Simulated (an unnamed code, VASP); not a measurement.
**Cross-check of GeRu2C between VASP and the unnamed code**

Aim: how closely do two programs agree when they are given the same cell, functional and k mesh? The cell is invented: As first built, before any earlier steps moved the atoms (in the runner's words): it takes the ZrC structure with some of its atoms replaced by other elements, volume scaled by an estimate. It may not be a known or stable phase. The cell is taken from a series of VASP runs on this material, whose earlier steps may have relaxed, scaled or displaced it; both programs get it as it stands.

Method: plane waves, with VASP 6.6.1 beside it; electric field gradients at LDA and single point at LDA, in the unnamed code.

### 1. The starting structure

The structure is trigonal, space group R-3m (No. 166). Conventional cell: a = 2.920 Å, b = 2.920 Å, c = 19.182 Å, α = 90.00°, β = 90.00°, γ = 120.00°. Ru has 3 C at 2.08 Å and 3 Ge at 2.61 Å nearest. Ge has 6 Ru at 2.61 Å nearest. Nearest to C lie 6 Ru at 2.08 Å. As first built, before any earlier steps moved the atoms (in the runner's words): sites of the ZrC structure (space group 225) filled with other elements, volume scaled by an estimate. Farther neighbours are not listed.

### 2. VASP: electric field gradients, LDA

Field gradients test the density near the nuclei, where the PAW reconstruction matters most.

Lines of VASP's logs that name or quote its potential files are left out.

INCAR reads:

```
SYSTEM = GeRu2C
PREC = Accurate
ENCUT = 520
EDIFF = 1E-07
NELM = 100
ISMEAR = 0
SIGMA = 0.05
LREAL = .FALSE.
ALGO = Normal
GGA = CA
NBANDS = 29
LORBIT = 11
LWAVE = .FALSE.
LCHARG = .FALSE.
KPAR = 2
LEFG = .TRUE.
LASPH = .TRUE.
```

POSCAR reads:

```
GeRu2C
1.0
    1.4601751065      0.8430326957      6.3939829417
   -1.4601751065      0.8430326957      6.3939829417
    0.0000000000     -1.6860653913      6.3939829417
Ru Ge C
2 1 1
Direct
    0.7701896776      0.7701896776      0.7701896776
    0.2298103224      0.2298103224      0.2298103224
    0.0000000000      0.0000000000      0.0000000000
    0.5000000000      0.5000000000      0.5000000000
```

KPOINTS reads:

```
Automatic mesh
0
Gamma
8 8 8
0 0 0
```

PAW data sets: Ru_pv, Ge_d and C (LDA family, release 64).

Command:

```
> mpirun -np 2 vasp_std
```

Numbers of over 12 decimals in the logs are rounded to 6 here.

Log:

```text
[banner, memory and clock lines left out]
running    2 mpi-ranks, on    1 nodes
 distrk:  each k-point on    1 cores,    2 groups
 distr:  one band on    1 cores,    1 groups

 POSCAR found type information on POSCAR RuGeC
 POSCAR found :  3 types and       4 ions
 LDA part: xc-table for (Slater(with rela. corr.)+CA(PZ))
 , standard interpolation
 POSCAR, INCAR and KPOINTS ok, starting setup
 FFT: planning ... GRIDC
 FFT: planning ... GRID_SOFT
 FFT: planning ... GRID
 WAVECAR not read
 entering main loop
       N       E                     dE             d eps       ncg     rms          rms(c)
DAV:   1     0.481356682156E+03    0.48136E+03   -0.25518E+04  4832   0.343E+03
DAV:   2     0.732325303224E+01   -0.47403E+03   -0.45744E+03  3838   0.775E+02
DAV:   3    -0.369875456709E+02   -0.44311E+02   -0.42378E+02  4148   0.157E+02
DAV:   4    -0.387818591199E+02   -0.17943E+01   -0.17800E+01  4351   0.332E+01
DAV:   5    -0.388380564986E+02   -0.56197E-01   -0.56168E-01  4703   0.584E+00    0.309E+01
DAV:   6    -0.366463276742E+02    0.21917E+01   -0.16800E+01  4507   0.287E+01    0.816E+00
DAV:   7    -0.361194044615E+02    0.52692E+00   -0.44503E+00  4188   0.173E+01    0.895E+00
DAV:   8    -0.360225086335E+02    0.96896E-01   -0.58814E-01  4194   0.529E+00    0.203E+00
DAV:   9    -0.360021246526E+02    0.20384E-01   -0.43458E-02  4329   0.180E+00    0.245E-01
DAV:  10    -0.360022419842E+02   -0.11733E-03   -0.10035E-02  4280   0.647E-01    0.176E-01
DAV:  11    -0.360022339820E+02    0.80022E-05   -0.80392E-04  4984   0.344E-01    0.839E-02
DAV:  12    -0.360021995395E+02    0.34443E-04   -0.12015E-04  4863   0.123E-01    0.171E-02
DAV:  13    -0.360021995266E+02    0.12921E-07   -0.17600E-05  4511   0.383E-02    0.648E-03
DAV:  14    -0.360021993031E+02    0.22354E-06   -0.15637E-06  4553   0.819E-03    0.134E-03
DAV:  15    -0.360021992832E+02    0.19811E-07   -0.13187E-07  2694   0.370E-03
ion   1
     0.0000000    -0.0000000     0.0000012    -1.0469862     0.0000000    -0.0000985
     0.0000541    -0.0000000     0.0000012    -1.0469862     0.0000000    -0.0000985
     0.0000746    -0.0000000     0.0000012    -1.0469862     0.0000000    -0.0000985
     0.0001027    -0.0000000     0.0000012    -1.0469861     0.0000000    -0.0000985
     0.0001414    -0.0000000     0.0000012    -1.0469860     0.0000000    -0.0000985

     0.0000000    -0.0000000     0.0000111     3.5707191     0.0000000    -0.0045621
     0.0000541    -0.0000000     0.0000111     3.5719958     0.0000000    -0.0045617
     0.0000746    -0.0000000     0.0000111     3.5728792     0.0000000    -0.0045614
     0.0001027    -0.0000000     0.0000111     3.5744119     0.0000000    -0.0045610
     0.0001414    -0.0000000     0.0000111     3.5770510     0.0000000    -0.0045603

ion   2
     0.0000000    -0.0000000     0.0000012    -1.0469862     0.0000000    -0.0000985
     0.0000541    -0.0000000     0.0000012    -1.0469862     0.0000000    -0.0000985
     0.0000746    -0.0000000     0.0000012    -1.0469862     0.0000000    -0.0000985
     0.0001027    -0.0000000     0.0000012    -1.0469861     0.0000000    -0.0000985
     0.0001414    -0.0000000     0.0000012    -1.0469860     0.0000000    -0.0000985

     0.0000000    -0.0000000     0.0000111     3.5707191     0.0000000    -0.0045621
     0.0000541    -0.0000000     0.0000111     3.5719958     0.0000000    -0.0045617
     0.0000746    -0.0000000     0.0000111     3.5728792     0.0000000    -0.0045614
     0.0001027    -0.0000000     0.0000111     3.5744119     0.0000000    -0.0045610
     0.0001414    -0.0000000     0.0000111     3.5770510     0.0000000    -0.0045603

ion   3
     0.0000000    -0.0000000    -0.0000000     0.5304289    -0.0000000    -0.0000753
     0.0000487    -0.0000000    -0.0000000     0.5304290    -0.0000000    -0.0000753
     0.0000636    -0.0000000    -0.0000000     0.5304290    -0.0000000    -0.0000753
     0.0000831    -0.0000000    -0.0000000     0.5304291    -0.0000000    -0.0000753
     0.0001085    -0.0000000    -0.0000000     0.5304292    -0.0000000    -0.0000753

     0.0000000    -0.0000000    -0.0000001   132.5953099    -0.0000000    -0.0013551
     0.0000487    -0.0000000    -0.0000001   132.5906196    -0.0000000    -0.0013551
     0.0000636    -0.0000000    -0.0000001   132.5884330    -0.0000000    -0.0013551
     0.0000831    -0.0000000    -0.0000001   132.5851403    -0.0000000    -0.0013551
     0.0001085    -0.0000000    -0.0000001   132.5802093    -0.0000000    -0.0013551

ion   4
     0.0000000     0.0000000     0.0000000    -0.0494007     0.0000000    -0.0000264
     0.0000266     0.0000000     0.0000000    -0.0494007     0.0000000    -0.0000264
     0.0000367     0.0000000     0.0000000    -0.0494007     0.0000000    -0.0000264
     0.0000505     0.0000000     0.0000000    -0.0494007     0.0000000    -0.0000264
     0.0000695     0.0000000     0.0000000    -0.0494007     0.0000000    -0.0000264

     0.0000000     0.0000000     0.0000000    -0.1254767     0.0000000    -0.0000432
     0.0000266     0.0000000     0.0000000    -0.1254767     0.0000000    -0.0000432
     0.0000367     0.0000000     0.0000000    -0.1254767     0.0000000    -0.0000432
     0.0000505     0.0000000     0.0000000    -0.1254766     0.0000000    -0.0000432
     0.0000695     0.0000000     0.0000000    -0.1254766     0.0000000    -0.0000432

   1 F= -.36002199E+02 E0= -.36000070E+02  d E =-.425916E-02
```

From OUTCAR (step 2):

```text
ion  position               nearest neighbor table
   1  0.770  0.770  0.770-   4 2.08   4 2.08   4 2.08   3 2.61   3 2.61   3 2.61   2 2.95   2 2.95
                             2 2.95
   2  0.230  0.230  0.230-   4 2.08   4 2.08   4 2.08   3 2.61   3 2.61   3 2.61   1 2.95   1 2.95
                             1 2.95
   3  0.000  0.000  0.000-   1 2.61   1 2.61   2 2.61   2 2.61   1 2.61   2 2.61
   4  0.500  0.500  0.500-   2 2.08   2 2.08   1 2.08   1 2.08   2 2.08   1 2.08

  LATTYP: Found a trigonal (rhomboedric) cell.
 ALAT       =     6.6125511965
 COS(alpha) =     0.9024781494

 Subroutine GETGRP returns: Found 12 space group operations
 (whereof 12 operations were pure point group operations)

The static configuration has the point symmetry D_3d.

 Found     65 irreducible k-points:

   k-points           NKPTS =     65   k-points in BZ     NKDIM =     65   number of bands    NBANDS=     29

   dimension x,y,z NGX =    50 NGY =   50 NGZ =   50
   dimension x,y,z NGXF=   100 NGYF=  100 NGZF=  100

   ENCUT  =  520.0 eV  38.22 Ry    6.18 a.u.  12.29 12.29 12.29*2*pi/ulx,y,z

   NELECT =      46.0000    total number of electrons

 k-points in reciprocal lattice and weights: Automatic mesh
   0.00000000  0.00000000  0.00000000       0.002
   0.12500000  0.00000000 -0.00000000       0.012
   0.25000000  0.00000000 -0.00000000       0.012
   0.37500000 -0.00000000 -0.00000000       0.012
   0.50000000  0.00000000 -0.00000000       0.006
   0.12500000  0.12500000 -0.00000000       0.012
   0.25000000  0.12500000 -0.00000000       0.023
   0.37500000  0.12500000 -0.00000000       0.023
   0.50000000  0.12500000 -0.00000000       0.023
[...]
-0.37500000  0.50000000  0.37500000       0.012
   0.50000000  0.50000000  0.50000000       0.002

 average (electrostatic) potential at core
       1 -68.4749       2 -68.4749       3 -68.5734       4 -48.6695

 E-fermi :  11.6867

 k-point     1 :       0.0000    0.0000    0.0000
  band No.  band energies     occupation
    ...
     20       8.9440      2.00000
     21       9.9463      2.00000
     22       9.9463      2.00000
     23      10.8066      2.00000
     24      10.8066      2.00000
     25      13.0913      0.00000
     26      15.5129      0.00000
     27      15.5129      0.00000
     28      17.0108      0.00000
     29      20.6260      0.00000

 k-point     2 :       0.1250    0.0000   -0.0000
  band No.  band energies     occupation
    ...
     20       9.2420      2.00000
     21       9.7941      2.00000
     22       9.8916      2.00000
     23      10.8731      2.00000
     24      10.9064      2.00000
     25      13.7213      0.00000
     26      15.3438      0.00000
     27      15.7028      0.00000
     28      17.5998      0.00000
     29      18.0829      0.00000

 k-point     3 :       0.2500    0.0000   -0.0000
  band No.  band energies     occupation
    ...
     20       9.6641      2.00000
     21       9.8338      2.00000
     22      10.3218      2.00000
     23      10.9682      2.00000
     24      10.9789      2.00000
     25      13.9488      0.00000
     26      14.6090      0.00000
     27      15.9313      0.00000
     28      16.0909      0.00000
     29      18.1852      0.00000

  Total        0.0040695      0.0040695     -0.0382097      0.0000000     -0.0000000      0.0000000
  in kB        0.1380639      0.1380640     -1.2963190      0.0000000     -0.0000000      0.0000000
  external PRESSURE =      -0.3400637 kB  Pullay stress =       0.0000000 kB

  energy-cutoff  :      520.00
  volume of cell :       47.23
      direct lattice vectors                 reciprocal lattice vectors
     1.460175106  0.843032696  6.393982942     0.342424684  0.197698936  0.052132346
    -1.460175106  0.843032696  6.393982942    -0.342424684  0.197698936  0.052132346
     0.000000000 -1.686065391  6.393982942     0.000000000 -0.395397871  0.052132346

 POSITION                                       TOTAL-FORCE (eV/Angst)
 -----------------------------------------------------------------------------------
      0.00000      0.00000     14.77374         0.000000      0.000000      0.005091
      0.00000      0.00000      4.40821         0.000000     -0.000000     -0.005091
      0.00000      0.00000      0.00000        -0.000000      0.000000      0.000000
      0.00000      0.00000      9.59097         0.000000     -0.000000     -0.000000
 -----------------------------------------------------------------------------------
    total drift:                                0.000000      0.000000     -0.000000

  FREE ENERGIE OF THE ION-ELECTRON SYSTEM (eV)
  ---------------------------------------------------
  free  energy   TOTEN  =       -36.0021992832 eV

  energy  without entropy=      -35.9979401200  energy(sigma->0) =      -36.00006970

 Electric field gradients after diagonalization (V/A^2)
 (convention: |V_zz| > |V_xx| > |V_yy|)
----------------------------------------------------------------------
 ion       V_xx      V_yy      V_zz     asymmetry (V_yy - V_xx)/ V_zz
----------------------------------------------------------------------
   1       1.991     1.981    -3.971       0.002
   2       1.991     1.981    -3.971       0.002
   3      82.725    82.722  -165.447       0.000
   4       0.151     0.151    -0.302       0.000
----------------------------------------------------------------------

 total charge
# of ion       s       p       d       tot
------------------------------------------
    1        0.321   6.310   6.196  12.828
    2        0.321   6.310   6.196  12.828
    3        1.156   1.181  10.107  12.444
    4        0.867   1.499   0.000   2.366
--------------------------------------------------
tot          2.666  15.300  22.500  40.466

[... 3 further parts left out ...]
```

The run ends at a pressure of -0.03 GPa, with forces up to 0.0051 eV/Å.

### 3. The unnamed code: electric field gradients, LDA

The unnamed code runs on its default PAW (the set named soft_2) files.

The same cell, functional (in two slightly different forms), mesh and smearing now go to the unnamed code, which takes its cutoff from its data sets.

input.yaml reads:

```yaml
crystal:
  lattice:
    - [1.4601751065, 0.8430326957, 6.3939829417]
    - [-1.4601751065, 0.8430326957, 6.3939829417]
    - [0.0, -1.6860653913, 6.3939829417]
  atoms:
    - { symbol: Ru, position: [0.7701896776, 0.7701896776, 0.7701896776] }
    - { symbol: Ru, position: [0.2298103224, 0.2298103224, 0.2298103224] }
    - { symbol: Ge, position: [0.0, 0.0, 0.0] }
    - { symbol: C, position: [0.5, 0.5, 0.5] }
hamiltonian:
  xc: lda
  pseudopotentials: { kind: paw }
kpoints:
  mp_grid: { grid: [8, 8, 8] }
scf:
  occupations: { method: gaussian, width: 0.05 }
  n_extra_bands: 5
output:
  forces: true
  stress: true
  eigenvalues: true
  efg: {}
```

Command:

```
> dft run input.yaml --threads 2 --pin off --max-ram 4608MiB --backend cpu --events-out ev --progress --plain --runs-dir out
```

Log:

```text
basis.fft_grid_basis auto: the FFT boxes are laid along the combinations [[1, 0, -1], [0, 1, -1], [0, 0, 1]] of the cell's own vectors, 2.920, 2.920 and 6.613 Å long. The dense box has 20×20×45 points. Along the cell's own vectors, as sized, it would have 45×45×45, 5.06 times as many. Of the 12 symmetry operations that the crystal satisfies within crystal.symmetry.tolerance (time reversal apart; of a slab, those that [...]
scf.n_extra_bands = 5 over 25 filled bands (N_el = 50.0): the run solves 30 bands
Ru: output.efg is read without spin–orbit coupling, which moves field gradients at and beside such atoms by some per cent and up to a factor of two; PAW files take it under magnetization.noncollinear and magnetization.spin_orbit
Engine: dft, aarch64-unknown-linux-gnu
Pseudopotentials: kind: paw
Pseudopotential: Ru, paw, valence charge 16, recommended cutoff 420 eV (normal), Ru.paw
Pseudopotential: Ge, paw, valence charge 14, recommended cutoff 420 eV (normal), Ge.paw
Pseudopotential: C, paw, valence charge 4, recommended cutoff 420 eV (normal), C.paw
Functional definition: SPW92
  exchange = slater_x
  correlation = pw_c
Crystal: 4 atoms, lattice volume = 47.225 Å³
Basis set: ecut = 420 eV, 909 PW (Γ), FFT grids on a1−a3, a2−a3, a3
Bands: 30, of which v1, the nominal top of the filled ones, is band 25 counted from 1 (24 counted from 0)
Symmetry: 12 space group operations
Space group: R-3m (ITA 166), of the structure as read, at distance tolerance 3.6e-5 Å
k-points: 65 of 512
Non-local potential: Ru, projectors of the file, l = 0: 3, l = 1: 2, l = 2: 2, l = 3: 1
Non-local potential: Ge, projectors of the file, l = 0: 2, l = 1: 2, l = 2: 3, l = 3: 1
Non-local potential: C, projectors of the file, l = 0: 2, l = 1: 2, l = 2: 1
PAW form: soft (Blöchl's): semilocal exchange-correlation on the pseudo side does not see the compensation charge
PAW frozen core: Ru, regenerated for the run's functional, and the local potential with it (the file was generated under x = pbe(κ = 0.804, μ = 0.219515), c = pbe(β = 0.066725))
PAW frozen core: Ge, regenerated for the run's functional, and the local potential with it (the file was generated under x = pbe(κ = 0.804, μ = 0.219515), c = pbe(β = 0.066725))
PAW frozen core: C, regenerated for the run's functional, and the local potential with it (the file was generated under x = pbe(κ = 0.804, μ = 0.219515), c = pbe(β = 0.066725))
PAW one-centre angular grid: Ru, 590 points (default); XC on 64 Gauss nodes
PAW one-centre angular grid: Ge, 590 points (default); XC on 64 Gauss nodes
PAW one-centre angular grid: C, 110 points (default); XC on 64 Gauss nodes
Initial density: superposition of atomic densities (neutral atoms: chi_scale 0, normalization atom), corrected by the library's trained network
Initial wavefunctions: pseudopotential atomic-orbital guess
Functional: x = slater, c = lda
SCF iter   1: F=—  HF=-15974.594558 eV  |F-HF|=—  |Δ(HF+E_count)|=         —  Δρ=1.07e-2  dr2=6.88e-2  ethr=1.77e-3  ⟨swp⟩=5.5  Hψ=7541  notcnv=0
preconditioner: auto → Kerker (q_TF=auto, 2.754 Å⁻¹)  [metal: Δε(μ)=0.017 eV  Ē_g=13.346 eV  σ=0.050 eV  W_gap=0.19  n_scr=16 (ndim 8)  ℏωp=31.5 eV  f_vac=0.000  D(μ)=3.41/eV (n_scr^D=42)]
SCF iter   2: F=—  HF=-15974.587775 eV  |F-HF|=—  |Δ(HF+E_count)|=   6.78e-3  Δρ=5.40e-3  dr2=2.46e-2  ethr=1.38e-4  ⟨swp⟩=1.0  Hψ=2472  notcnv=0
SCF iter   3: F=—  HF=-15974.584705 eV  |F-HF|=—  |Δ(HF+E_count)|=   3.07e-3  Δρ=9.95e-4  dr2=7.57e-4  ethr=4.92e-5  ⟨swp⟩=2.0  Hψ=2501  notcnv=0
SCF iter   4: F=—  HF=-15974.584365 eV  |F-HF|=—  |Δ(HF+E_count)|=   3.40e-4  Δρ=5.36e-4  dr2=3.21e-4  ethr=1.51e-6  ⟨swp⟩=2.0  Hψ=2865  notcnv=0
SCF iter   5: F=—  HF=-15974.584289 eV  |F-HF|=—  |Δ(HF+E_count)|=   7.66e-5  Δρ=1.72e-4  dr2=9.62e-6  ethr=6.41e-7  ⟨swp⟩=2.0  Hψ=2940  notcnv=0
SCF iter   6: F=—  HF=-15974.584289 eV  |F-HF|=—  |Δ(HF+E_count)|=   6.70e-7  Δρ=3.36e-5  dr2=1.13e-6  ethr=1.92e-8  ⟨swp⟩=2.0  Hψ=3223  notcnv=0  defer=2
SCF iter   7: F=-15974.584289 eV  HF=-15974.584289 eV  |F-HF|=1.82e-8  |Δ(HF+E_count)|=   2.15e-7  Δρ=9.76e-6  dr2=4.31e-8  ethr=2.00e-10  ⟨swp⟩=4.8  Hψ=8825  notcnv=0
SCF 1 converged in 7 iterations: F = -15974.584289 eV  dr2 = 4.31e-8
  greatest PAW one-centre occupation: 0.999 electrons in one spin orbital (limit 2), on the Ru atom at site 1 (counted from 0), in its partial waves of l = 0
SCF converged after 7 iterations
Free energy (F): -15974.584289 eV
Harris-Foulkes:  -15974.584289 eV  (|F-HF|=1.82e-8)
Internal energy: -15974.579995 eV  (E = F + TS)
E sigma→0 (E₀):  -15974.582142 eV
Entropy (-TS):   -0.004294 eV (-1.073 meV/atom)
Fermi energy:    19.842453 eV
--- Per-component energies (eV) ---
  E_band       = -182.311747
  E_kinetic    = 1237.237261
  E_local      = -4676.774082  (includes V_loc(G=0)·N_el)
  E_nonlocal   = 1150.475267
  E_hartree    = 1743.790079
  E_xc         = -504.522335
  E_vxc        = -605.633873  (∫ρ·V_xc dr)
  E_paw        = -8716.926890  (= ΣΔE_a)
  E_vpaw       = -775.198449  (= ΣTr[D̂ρ^β])
  E_aug_tail   = -0.000253  (compensation charges beyond the density's cutoff)
  E_ewald      = -6210.973572
  E_core_change = 3.114529  (= ΣΔE_core)
  E_smearing   = -0.004294  (= −TS)
  E_closure    = -0.000000  (closes the sum)
  Σ components = -15974.584289   (vs F -15974.584289, Δ=0.00e0)
--- Forces (eV/Å), atoms counted from 1 ---
  atom   1  Ru     0.00000000     0.00000000     0.03825639
  atom   2  Ru     0.00000000    -0.00000000    -0.03825639
  atom   3  Ge    -0.00000000     0.00000000    -0.00000000
  atom   4  C      0.00000000    -0.00000000     0.00000000
  max |Σ_I F_I| component: 9.25e-18 eV/Å
--- Stress (GPa, compression-positive) ---
       -0.873917       0.000000       0.000000
        0.000000      -0.873917      -0.000000
        0.000000      -0.000000      -1.137824
  P = ⅓ Tr σ = -0.9619 GPa (-9.619 kbar)
--- PAW observables at the nuclei: V_zz in 10²¹ V/m², potentials from the cell's mean, atoms counted from 1 ---
  atom   1  Ru V_zz =    -0.127684   η = 0.0000   by run symmetry: allowed
            electrostatic potential = -6801.956988 V   contact ρ = none
  atom   2  Ru V_zz =    -0.127684   η = 0.0000   by run symmetry: allowed
            electrostatic potential = -6801.956988 V   contact ρ = none
  atom   3  Ge V_zz =   -16.971542   η = 0.0000   by run symmetry: allowed
            electrostatic potential = -4333.506069 V   contact ρ = none
  atom   4  C  V_zz =    -0.009164   η = 0.0000   by run symmetry: allowed
            electrostatic potential = -426.521991 V   contact ρ = none
--- Band table (eV; the first three rows and the last of 65) ---
  k-point 0: bands = [... 21 lower, 17.1040, 18.1082, 18.1082, 18.9622, 18.9622, 21.2486, 23.6708, 23.6708, ... 1 higher]
  k-point 1: bands = [... 21 lower, 17.4016, 17.9555, 18.0502, 19.0289, 19.0625, 21.8786, 23.4982, 23.8600, ... 1 higher]
  k-point 2: bands = [... 21 lower, 17.8244, 17.9897, 18.4809, 19.1248, 19.1344, 22.1044, 22.7591, 24.0870, ... 1 higher]
  k-point 64: bands = [... 21 lower, 17.0644, 18.0297, 18.0297, 18.9025, 18.9025, 21.0859, 24.1473, 24.1473, ... 1 higher]
```

It took 4.1 s on 2 threads of Arm Neoverse V1, shared host; peak memory 0.42 GiB.

The run ends at a pressure of -0.96 GPa, with forces up to 0.038 eV/Å.

(Part 1 of 2 ends here.)

[Lines on the potential files, build, host, timing and source positions are cut from VASP's logs without a mark.]

[Logs are printed without paths, hosts, clocks, repeated set-up lines and the standing remarks that a program may print on its own settings, such as how far it seeks lower states.]

[Hosts, paths, dates, database ids (printed as entryN), source tags and the programs' standing remarks are cut or masked in the printed files.]
